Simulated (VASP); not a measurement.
# Sn4Sb4P (a cell with a defect) in VASP: single point with PBE

Aim: the single point of Sn4Sb4P (a cell with a defect) with PBE.

All numbers are computed with VASP 6.6.1; they aren't measurements. Logs are shortened: lines on timing, memory, paths and dates and some standing lists are left out, and cuts for length are marked.

## 1. The crystal as given

The cell holds a defect, 9 atoms: a = 6.222 Å, b = 6.284 Å, c = 6.085 Å, α = 88.33°, β = 87.55°, γ = 89.01°.

The cell was built by a generator and needn't be a form met in nature.

## 2. Single point, PBE

Contents of INCAR:

```
ALGO     = Fast           # electronic algorithm
EDIFF    = 1E-6           # SCF threshold, eV
ENCUT    = 520            # plane-wave cutoff, eV
GGA      = PE             # functional
ISIF     = 2              # what is computed and relaxed
ISMEAR   = -1             # smearing method
LASPH    = True           # aspherical terms in the spheres
LCHARG   = False          # write CHGCAR
LREAL    = False          # projectors in reciprocal space
LWAVE    = False          # write WAVECAR
NBANDS   = 50             # bands
NELM     = 100            # most SCF steps
PREC     = Accurate       # precision mode
SIGMA    = 0.1            # smearing width, eV
```

Contents of KPOINTS:

```
k-points
0
Gamma
  3 3 3
```

Contents of POSCAR:

```
Sn4Sb4P
1.0
    6.2208500000      0.0198970000      0.0970720000
    0.0872140000      6.2831420000      0.0552880000
    0.1645920000      0.1217050000      6.0816400000
Sn Sb P
4 4 1
Direct
    0.9977050000      0.9991760000      0.9976190000
    0.5007640000      0.4960040000      0.9946560000
    0.0030990000      0.5035500000      0.5124910000
    0.5163740000      0.0075630000      0.5201120000
    0.5013010000      0.4977580000      0.5024230000
    0.9919270000      0.9957830000      0.4979430000
    0.4970630000      0.9933450000      0.9995660000
    0.9860300000      0.4929970000      0.0063010000
    0.7249570000      0.7605860000      0.2197970000
```

Potentials or basis: VASP PAW PBE potentials, release 64 (Sn_d, Sb, P).

Started as:

```bash
cat potpaw_PBE.64/Sn_d/POTCAR potpaw_PBE.64/Sb/POTCAR potpaw_PBE.64/P/POTCAR > POTCAR
mpirun -np 1 vasp_std > vasp.out
```

OUTCAR:

```text
EDIFF = 1E-6
   ENCUT = 520
   GGA = PE
   ISIF = 2
   ISMEAR = -1
   LASPH = True
   LREAL = False
   NELM = 100
   PREC = Accurate

 ion  position               nearest neighbor table
   1  0.998  0.999  0.998-   9 2.59   6 3.04   6 3.04   8 3.10   7 3.11   7 3.12   8 3.18
   2  0.501  0.496  0.995-   9 2.64   5 2.99   8 3.02   5 3.09   7 3.13   7 3.16   8 3.20
   3  0.003  0.504  0.512-   9 2.96   8 3.00   8 3.09   6 3.09   5 3.10   5 3.13   6 3.20
   4  0.516  0.008  0.520-   9 2.71   7 2.91   6 2.96   5 3.08   7 3.18   5 3.21   6 3.27
   5  0.501  0.498  0.502-   9 2.71   2 2.99   4 3.08   2 3.09   3 3.10   3 3.13   4 3.21
   6  0.992  0.996  0.498-   9 2.88   4 2.96   1 3.04   1 3.04   3 3.09   3 3.20   4 3.27
   7  0.497  0.993  1.000-   9 2.43   4 2.91   1 3.11   1 3.12   2 3.13   2 3.16   4 3.18
   8  0.986  0.493  0.006-   9 2.65   3 3.00   2 3.02   3 3.09   1 3.10   1 3.18   2 3.20
   9  0.725  0.761  0.220-   7 2.43   1 2.59   2 2.64   8 2.65   4 2.71   5 2.71   6 2.88   3 2.96

  LATTYP: Found a triclinic cell.
 ALAT       =     6.0850840358
 B/A-ratio  =     1.3993084115
 C/A-ratio  =     1.0326875438
 COS(alpha) =     0.0082672061
 COS(beta)  =     0.0291664951
 COS(gamma) =     0.6834370843

  Lattice vectors:

 A1 = (  -0.1645920000,  -0.1217050000,  -6.0816400000)
 A2 = (   6.0562580000,  -0.1018080000,  -5.9845680000)
 A3 = (  -0.0872140000,  -6.2831420000,  -0.0552880000)

Analysis of symmetry for initial positions (statically):
=====================================================================
 Subroutine PRICEL returns:
 Original cell was already a primitive cell.

 Routine SETGRP: Setting up the symmetry group for a
 triclinic supercell.

 Subroutine GETGRP returns: Found  1 space group operations
 (whereof  1 operations were pure point group operations)
 out of a pool of  2 trial point group operations.

The static configuration has the point symmetry C_1 .

Analysis of symmetry for dynamics (positions and initial velocities):
=====================================================================
 Subroutine PRICEL returns:
 Original cell was already a primitive cell.

 Routine SETGRP: Setting up the symmetry group for a
 triclinic supercell.

 Subroutine GETGRP returns: Found  1 space group operations
 (whereof  1 operations were pure point group operations)
 out of a pool of  2 trial point group operations.

The dynamic configuration has the point symmetry C_1 .

 Subroutine INISYM returns: Found  1 space group operations
 (whereof  1 operations are pure point group operations),
 and found     1 'primitive' translations

----------------------------------------------------------------------------------------

                                     Primitive cell

  volume of cell :     237.5583

  direct lattice vectors                    reciprocal lattice vectors
     6.220850000  0.019897000  0.097072000     0.160823988 -0.002194426 -0.004308586
     0.087214000  6.283142000  0.055288000    -0.000459644  0.159190343 -0.003173257
     0.164592000  0.121705000  6.081640000    -0.002562811 -0.001412168  0.164526951

  length of vectors
     6.221639140  6.283990487  6.085084036     0.160896658  0.159222631  0.164552970

  position of ions in fractional coordinates (direct lattice)
     0.997705000  0.999176000  0.997619000
     0.500764000  0.496004000  0.994656000
     0.003099000  0.503550000  0.512491000
     0.516374000  0.007563000  0.520112000
     0.501301000  0.497758000  0.502423000
     0.991927000  0.995783000  0.497943000
     0.497063000  0.993345000  0.999566000
     0.986030000  0.492997000  0.006301000
     0.724957000  0.760586000  0.219797000

  ion indices of the primitive-cell ions
   primitive index   ion index
                 1           1
                 2           2
                 3           3
                 4           4
                 5           5
                 6           6
                 7           7
                 8           8
                 9           9

----------------------------------------------------------------------------------------

 KPOINTS: k-points

Automatic generation of k-mesh.
 Grid dimensions read from file:
 generate k-points for:    3    3    3

 Generating k-lattice:

  Cartesian coordinates                     Fractional coordinates (reciprocal lattice)
     0.053607996 -0.000731475 -0.001436195     0.333333333 -0.000000000  0.000000000
    -0.000153215  0.053063448 -0.001057752     0.000000000  0.333333333  0.000000000
    -0.000854270 -0.000470723  0.054842317     0.000000000  0.000000000  0.333333333

  Length of vectors
     0.053632219  0.053074210  0.054850990

  Shift w.r.t. Gamma in fractional coordinates (k-lattice)
     0.000000000  0.000000000  0.000000000

 Subroutine IBZKPT returns following result:
 ===========================================

 Found     14 irreducible k-points:

 Following reciprocal coordinates:
            Coordinates               Weight
  0.000000  0.000000  0.000000      1.000000
  0.333333 -0.000000  0.000000      2.000000
  0.000000  0.333333  0.000000      2.000000
  0.333333  0.333333  0.000000      2.000000
 -0.333333  0.333333 -0.000000      2.000000
  0.000000  0.000000  0.333333      2.000000
  0.333333 -0.000000  0.333333      2.000000
 -0.333333  0.000000  0.333333      2.000000
  0.000000  0.333333  0.333333      2.000000
  0.333333  0.333333  0.333333      2.000000
 -0.333333  0.333333  0.333333      2.000000
  0.000000 -0.333333  0.333333      2.000000
  0.333333 -0.333333  0.333333      2.000000
 -0.333333 -0.333333  0.333333      2.000000
   k-points           NKPTS =     14   k-points in BZ     NKDIM =     14   number of bands    NBANDS=     50
   number of dos      NEDOS =    301   number of ions     NIONS =      9
   total plane-waves  NPLWV = 110592
   dimension x,y,z NGX =    48 NGY =   48 NGZ =   48
   dimension x,y,z NGXF=    96 NGYF=   96 NGZF=   96
   ions per type =               4   4   1
   NGX,Y,Z   is equivalent  to a cutoff of  12.83, 12.70, 13.11 a.u.
   NGXF,Y,Z  is equivalent  to a cutoff of  25.65, 25.40, 26.23 a.u.
 SYSTEM =  unknown system
   PREC   = accura    normal or accurate (medium, high low for compatibility)
   ISTART =      0    job   : 0-new  1-cont  2-samecut
   ICHARG =      2    charge: 1-file 2-atom 10-const
   ISPIN  =      1    spin polarized calculation?
   LNONCOLLINEAR =      F non collinear calculations
   LSORBIT =      F    spin-orbit coupling
   LASPH  =      T    aspherical Exc in radial PAW
   ENCUT  =  520.0 eV  38.22 Ry    6.18 a.u.  11.57 11.68 11.31*2*pi/ulx,y,z
   NELM   =    100;   NELMIN=  2; NELMDL= -5     # of ELM steps
   EDIFF  = 0.1E-05   stopping-criterion for ELM
   LREAL  =      F    real-space projection
   EDIFFG = 0.1E-04   stopping-criterion for IOM
   NSW    =      0    number of steps for IOM
   IBRION =     -1    ionic relax: 0-MD 1-quasi-New 2-CG
   NFREE  =      0    steps in history (QN), initial steepest desc. (CG)
   ISIF   =      2    stress and relaxation
   ISYM   =      2    0-nonsym 1-usesym 2-fastsym
   POTIM  = 0.5000    time-step for ionic-motion
   TEBEG  =    0.0;   TEEND  =   0.0 temperature during run
   PSTRESS=    0.0 pullay stress
   NELECT =      81.0000    total number of electrons
   NUPDOWN=      -1.0000    fix difference up-down
   EMIN   =  10.00;   EMAX   =-10.00  energy-range for DOS
   EFERMI =   0.00;   METHOD = LEGACY
   ISMEAR =    -1;   SIGMA  =   0.10  broadening in eV -4-tet -1-fermi 0-gaus
   EFERMI_NEDOS =   21; number of points for ismear=-14 and -15
   IALGO  =     68    algorithm
   IMIX   =      4    mixing-type and parameters
     AMIX     =   0.40;   BMIX     =  1.00
     AMIX_MAG =   1.60;   BMIX_MAG =  1.00
  volume/ion in A,a.u.               =      26.40       178.12
  Fermi-wavevector in a.u.,A,eV,Ry     =   1.143703  2.161284 17.797175  1.308055
  Thomas-Fermi vector in A             =   2.280397
   LORBIT       =      0    0 simple, 1 ext, 2 COOP (PROOUT), +10 PAW based schemes
   GGA     = PE    functional components
   LHFCALC =     F    Hartree Fock is set to
   AEXX    =    0.0000 exact exchange contribution
   IVDW    =     0    specifies the selected vdW correction
   LEPSILON=     F    determine dielectric tensor
   LRPA    =     F    only Hartree local field effects (RPA)
 non-spin polarized calculation
 RMM-DIIS sequential band-by-band and
  energy-cutoff  :      520.00
  volume of cell :      237.56
 maximum number of plane-waves:      6408
 NGX is ok and might be reduce to    48
   NGX = 23   NGY = 23   NGZ = 23

 number of electron      81.0000007 magnetization

 Free energy of the ion-electron system (eV)
  ---------------------------------------------------
  ext. energy  EPLUGINS =         0.00000000
  ---------------------------------------------------
  free energy    TOTEN  =       -35.20376368 eV

  energy without entropy =      -35.09629763  energy(sigma->0) =      -35.15003065

 E-fermi :   8.0047     XC(G=0): -10.0586

 val. band max:        7.9114946746   @ k =  -0.3333   0.3333  -0.0000
 cond. band min:       8.0207375615   @ k =  -0.3333   0.0000   0.3333
 fundamental gap:      0.1092428869
 Fermi energy:         8.0047280413

 k-point     1 :       0.0000    0.0000    0.0000
  band No.  band energies     occupation
      1     -13.7047      2.00000
      2     -13.6884      2.00000
      3     -13.6774      2.00000
      4     -13.6689      2.00000
      5     -13.6643      2.00000
      6     -13.6569      2.00000
[... 42 lines left out ...]
     49      12.7071      0.00000
     50      12.9249      0.00000

 k-point     2 :       0.3333   -0.0000    0.0000
  band No.  band energies     occupation
      1     -13.7017      2.00000
      2     -13.6853      2.00000
      3     -13.6795      2.00000
      4     -13.6695      2.00000
      5     -13.6632      2.00000
      6     -13.6583      2.00000
[... 42 lines left out ...]
     49      11.6280      0.00000
     50      12.6291      0.00000

 k-point     3 :       0.0000    0.3333    0.0000
  band No.  band energies     occupation
      1     -13.7020      2.00000
      2     -13.6856      2.00000
      3     -13.6792      2.00000
      4     -13.6686      2.00000
      5     -13.6634      2.00000
      6     -13.6587      2.00000
[... 42 lines left out ...]
     49      11.6089      0.00000
     50      12.7231      0.00000

 k-point     4 :       0.3333    0.3333    0.0000
  band No.  band energies     occupation
      1     -13.7007      2.00000
      2     -13.6843      2.00000
      3     -13.6801      2.00000
      4     -13.6691      2.00000
      5     -13.6618      2.00000
      6     -13.6593      2.00000
[... 469 lines left out ...]
 k-point    13 :       0.3333   -0.3333    0.3333
  band No.  band energies     occupation
      1     -13.7029      2.00000
      2     -13.6839      2.00000
      3     -13.6793      2.00000
      4     -13.6688      2.00000
      5     -13.6631      2.00000
      6     -13.6579      2.00000
[... 42 lines left out ...]
     49      10.5526      0.00000
     50      10.8530      0.00000

 k-point    14 :      -0.3333   -0.3333    0.3333
  band No.  band energies     occupation
      1     -13.7008      2.00000
      2     -13.6841      2.00000
      3     -13.6805      2.00000
      4     -13.6689      2.00000
      5     -13.6619      2.00000
      6     -13.6591      2.00000
[... 42 lines left out ...]
     49      10.7090      0.00000
     50      10.9869      0.00000

------------------------ aborting loop because EDIFF is reached ----------------------------------------

  FORCE on cell =-STRESS in cart. coord.  units (eV):
  Direction    XX          YY          ZZ          XY          YZ          ZX
  --------------------------------------------------------------------------------------
  -------------------------------------------------------------------------------------
  Total       11.0209372      9.1757633     15.3131300     -0.2712961     -0.5775982      0.0018997
  in kB       74.3290934     61.8845892    103.2771583     -1.8297165     -3.8955261      0.0128123
  external PRESSURE =      79.8302803 kB  Pullay stress =       0.0000000 kB

 VOLUME and BASIS-vectors are now :
 -----------------------------------------------------------------------------
  energy-cutoff  :      520.00
  volume of cell :      237.56
      direct lattice vectors                 reciprocal lattice vectors
     6.220850000  0.019897000  0.097072000     0.160823988 -0.002194426 -0.004308586
     0.087214000  6.283142000  0.055288000    -0.000459644  0.159190343 -0.003173257
     0.164592000  0.121705000  6.081640000    -0.002562811 -0.001412168  0.164526951

 POSITION                                       TOTAL-FORCE (eV/Angst)
 -----------------------------------------------------------------------------------
      6.45792      6.41923      6.21925         1.084751      0.808627     -0.612076
      3.32215      3.24748      6.12517        -0.783764     -0.839771     -0.352549
      0.14755      3.22631      3.14493         0.405727     -0.291795      0.224771
      3.29855      0.12109      3.21368        -0.690199      0.531956      0.270535
      3.24462      3.19861      3.13174        -0.506189     -0.383238      0.184100
      6.33943      6.33698      3.17965         0.696678      0.256542      0.329643
      3.34331      6.37287      6.18217        -1.479742      1.226192     -0.726650
      6.17798      3.11796      0.16129         0.709948     -0.600827     -0.361983
      4.61236      4.82004      1.44915         0.562790     -0.707688      1.044209
 -----------------------------------------------------------------------------------
    total drift:                                0.000718     -0.000121      0.000036

  FREE ENERGIE OF THE ION-ELECTRON SYSTEM (eV)
  ---------------------------------------------------
  free  energy   TOTEN  =       -35.2037636838 eV

  energy  without entropy=      -35.0962976253  energy(sigma->0) =      -35.15003065
```

It took 2.1 min on 1 thread of Intel Xeon Platinum 8488C (Sapphire Rapids), shared host; peak memory 0.4 GiB.

What came out:

* Free energy: -35.2038 eV
* Pressure: 8.0 GPa
* Largest force: 2.055 eV/Å
* Band gap on the k mesh: none (metal or under the smearing width)

Forces in eV/Å, atoms in the order of the input:
```
Sn   1.085  0.809 -0.612
Sn  -0.784 -0.840 -0.353
Sn   0.406 -0.292  0.225
Sn  -0.690  0.532  0.271
Sb  -0.506 -0.383  0.184
Sb   0.697  0.257  0.330
Sb  -1.480  1.226 -0.727
Sb   0.710 -0.601 -0.362
P    0.563 -0.708  1.044
```

Stress tensor (GPa, compression positive):
```
 7.43 -0.18  0.00
-0.18  6.19 -0.39
 0.00 -0.39 10.33
```

Spin-orbit coupling is left out, which matters for the levels of Sb.
